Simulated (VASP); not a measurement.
Here is the system:

```yaml
crystal:
  lattice:
    - [0.00000, 2.93678, 2.93678]
    - [2.93678, 0.00000, 2.93678]
    - [2.93678, 2.93678, 0.00000]
  atoms:
    - { symbol: Eu, position: [0.00000, 0.00000, 0.00000] }
    - { symbol: S, position: [0.50000, 0.50000, 0.50000] }
```

All values below come from revPBE GGA, VASP's PBE PAW potentials (set 64) (plane waves; VASP). Run with 520 eV cut-off, 8×8×8 Γ-centred mesh, Gaussian smearing of 0.050 eV, potentials Eu_2 S.

The 4f electrons are frozen in the core of the lanthanide potential, so 4f levels, which can set the real gap, and their magnetism are missing.

**Question.** Give the stress tensor in GPa (positive for a compressed cell).

**Answer.** 
```
1.72  0.00  0.00
0.00  1.72  0.00
0.00  0.00  1.72
```
The pressure is its mean diagonal, 1.72 GPa.

The compound is EuS in the rock salt structure. This cell is one point of a volume scan, at 0.97 of the reference volume.
